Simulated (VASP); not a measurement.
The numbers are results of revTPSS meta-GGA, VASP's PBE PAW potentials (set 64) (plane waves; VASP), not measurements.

The input files of a VASP run:

### INCAR
```
SYSTEM = Ba atom
PREC = Normal
ENCUT = 520
EDIFF = 1E-6
NELM = 200
ALGO = All
LREAL = .FALSE.
LASPH = .TRUE.
ISMEAR = 0
SIGMA = 0.01
METAGGA = RTPSS
LMIXTAU = .TRUE.
LMAXMIX = 4
ISPIN = 2
MAGMOM = 0
LORBIT = 10
LWAVE = .FALSE.
LCHARG = .FALSE.
ISYM = 0
NUPDOWN = 0
```

File POSCAR:
```
Ba atom
1
   12.0000000000     0.0000000000     0.0000000000
    0.0000000000    12.5000000000     0.0000000000
    0.0000000000     0.0000000000    13.0000000000
Ba
1
Direct
  0.0000000000   0.0000000000   0.0000000000
```

KPOINTS:
```
Regular mesh
0
G
1 1 1
0 0 0
```

POTCAR, in this order: Ba_sv (PBE.64 set). Program: vasp_gam. Read from the step before: WAVECAR.

What VASP printed:

### OUTCAR
```
 ion  position               nearest neighbor table
   1  0.000  0.000  0.000-
 Subroutine IBZKPT returns following result:
 Found      1 irreducible k-points:

 Following reciprocal coordinates:
            Coordinates               Weight
  0.000000  0.000000  0.000000      1.000000
   k-points           NKPTS =      1   k-points in BZ     NKDIM =      1   number of bands    NBANDS=      9
   number of dos      NEDOS =    301   number of ions     NIONS =      1
   total plane-waves  NPLWV = 392000
   dimension x,y,z NGX =    70 NGY =   70 NGZ =   80
   dimension x,y,z NGXF=   140 NGYF=  140 NGZF=  160
   ions per type =               1
   PREC   = normal    normal or accurate (medium, high low for compatibility)
   ISTART =      1    job   : 0-new  1-cont  2-samecut
   ICHARG =      0    charge: 1-file 2-atom 10-const
   ISPIN  =      2    spin polarized calculation?
   LNONCOLLINEAR =      F non collinear calculations
   LSORBIT =      F    spin-orbit coupling
   INIWAV =      1    electr: 0-lowe 1-rand  2-diag
   ENCUT  =  520.0 eV  38.22 Ry    6.18 a.u.  22.31 23.24 24.17*2*pi/ulx,y,z
   NELM   =    200;   NELMIN=  2; NELMDL=  0     # of ELM steps
   EDIFF  = 0.1E-05   stopping-criterion for ELM
   LREAL  =      F    real-space projection
   NLSPLINE    = F    spline interpolate recip. space projectors
   LMAXMIX     =    4 max onsite mixed and CHGCAR
   VOSKOWN=      0    Vosko Wilk Nusair interpolation
   EDIFFG = 0.1E-04   stopping-criterion for IOM
   NSW    =      0    number of steps for IOM
   NBLOCK =      1;   KBLOCK =      1    inner block; outer block
   IBRION =     -1    ionic relax: 0-MD 1-quasi-New 2-CG
   NFREE  =      0    steps in history (QN), initial steepest desc. (CG)
   ISIF   =      2    stress and relaxation
   ISYM   =      0    0-nonsym 1-usesym 2-fastsym
   TEIN   =    0.0    initial temperature
   TEBEG  =    0.0;   TEEND  =   0.0 temperature during run
   SMASS  =  -3.00    Nose mass-parameter (am)
   PSTRESS=    0.0 pullay stress
   NELECT =      10.0000    total number of electrons
...
```

### OSZICAR
```
       N       E                     dE             d eps       ncg     rms           ort
SDA:   1     0.224973363116E+02    0.22497E+02    0.00000E+00     9   0.643E-01   0.000E+00
CGA:   2     0.224733222783E+02   -0.24014E-01   -0.23915E-01     9   0.326E-01   0.593E-03
CGA:   3     0.224680151482E+02   -0.53071E-02   -0.53584E-02     9   0.962E-02  -0.504E-05
CGA:   4     0.224672785687E+02   -0.73658E-03   -0.11386E-02     9   0.233E-02   0.388E-03
CGA:   5     0.224667904825E+02   -0.48809E-03   -0.48817E-03     9   0.165E-02   0.632E-04
CGA:   6     0.224663592591E+02   -0.43122E-03   -0.42784E-03     9   0.798E-03   0.654E-04
CGA:   7     0.224661912951E+02   -0.16796E-03   -0.16778E-03     9   0.319E-03  -0.997E-06
CGA:   8     0.224661193199E+02   -0.71975E-04   -0.69693E-04     9   0.119E-03   0.141E-04
CGA:   9     0.224660975591E+02   -0.21761E-04   -0.22656E-04     9   0.394E-04   0.221E-04
CGA:  10     0.224660871700E+02   -0.10389E-04   -0.10845E-04     9   0.169E-04   0.724E-06
CGA:  11     0.224660842922E+02   -0.28778E-05   -0.29515E-05     9   0.101E-04   0.140E-05
SDA:  12     0.224660500190E+02   -0.34273E-04   -0.15296E-05     9   0.639E-02  -0.431E-04
 trl  13     0.224661703572E+02    0.12034E-03   -0.18133E-03     9   0.639E-02  -0.107E-02
CGA:  14     0.224660905020E+02    0.40483E-04   -0.18133E-03     9   0.283E-04  -0.388E-03
SDA:  15     0.224660656760E+02   -0.24826E-04   -0.25978E-04     9   0.122E-04   0.147E-04
 trl  16     0.224660656772E+02    0.11014E-08   -0.51873E-05     9   0.122E-04   0.122E-04
SDA:  17     0.224660656777E+02    0.16619E-08   -0.51873E-05     9   0.125E-04   0.122E-04
   1 F= 0.22466066E+02 E0= 0.22466066E+02  d E =-.812969E-47  mag=     0.0000
```

**OUTCAR**
```
------------------------ aborting loop because EDIFF is reached ----------------------------------------
  FORCE on cell =-STRESS in cart. coord.  units (eV):
  Direction    XX          YY          ZZ          XY          YZ          ZX
  --------------------------------------------------------------------------------------
  Total       -0.0701395     -0.0478903     -0.0320507      0.0000171     -0.0000083      0.0000001
  in kB       -0.0576287     -0.0393481     -0.0263338      0.0000140     -0.0000069      0.0000001
  external PRESSURE =      -0.0411035 kB  Pullay stress =       0.0000000 kB
  volume of cell :     1950.00
      direct lattice vectors                 reciprocal lattice vectors
    12.000000000  0.000000000  0.000000000     0.083333333  0.000000000  0.000000000
     0.000000000 12.500000000  0.000000000     0.000000000  0.080000000  0.000000000
     0.000000000  0.000000000 13.000000000     0.000000000  0.000000000  0.076923077
 POSITION                                       TOTAL-FORCE (eV/Angst)
 -----------------------------------------------------------------------------------
      0.00000      0.00000      0.00000        -0.000000      0.000245      0.000001
 -----------------------------------------------------------------------------------
    total drift:                               -0.000000      0.000245      0.000001
  FREE ENERGIE OF THE ION-ELECTRON SYSTEM (eV)
  ---------------------------------------------------
  free  energy   TOTEN  =        22.4660656777 eV

  energy  without entropy=       22.4660656777  energy(sigma->0) =       22.46606568

 total charge

# of ion       s       p       d       tot
------------------------------------------
    1        2.150   5.576   0.000   7.726

 magnetization (x)

# of ion       s       p       d       tot
------------------------------------------
    1        0.000  -0.000   0.000   0.000
```
(Selected blocks of OUTCAR.)

The atom is in its closed-shell 6s² singlet, barium's ground state.

The cell is a free atom in a box.
